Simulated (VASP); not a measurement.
Here is the system:

```xyz
3
Lattice="1.4984 -2.5953 0.0000 1.4984 2.5953 0.0000 0.0000 0.0000 3.2618" Properties=species:S:1:pos:R:3 pbc="T T T"
Al     0.0000     0.0000     0.0000
B      1.4984     0.8651     1.6309
B      1.4984    -0.8651     1.6309
```

The numbers are results of AM05 GGA, VASP's PBE PAW potentials (set 64) (plane waves; VASP), not measurements. Run with 520 eV cut-off, 13×13×11 Γ-centred mesh, tetrahedra with Blöchl corrections, potentials Al B.

Question: Estimate the energy per atom (σ→0), band gap (on the k-mesh) with the smallest direct gap where there is one.

Answer: 
```yaml
band gap (on the k-mesh): none (metal, semimetal or under 0.01 eV)
energy per atom (σ→0): -585.7 kJ/mol of atoms
```

Only differences to runs with the same potentials and settings are physical.

The compound is AlB2 in the AlB2 type structure. It was relaxed first. The electron count is odd and the run is not spin-polarised, which forces a metal.
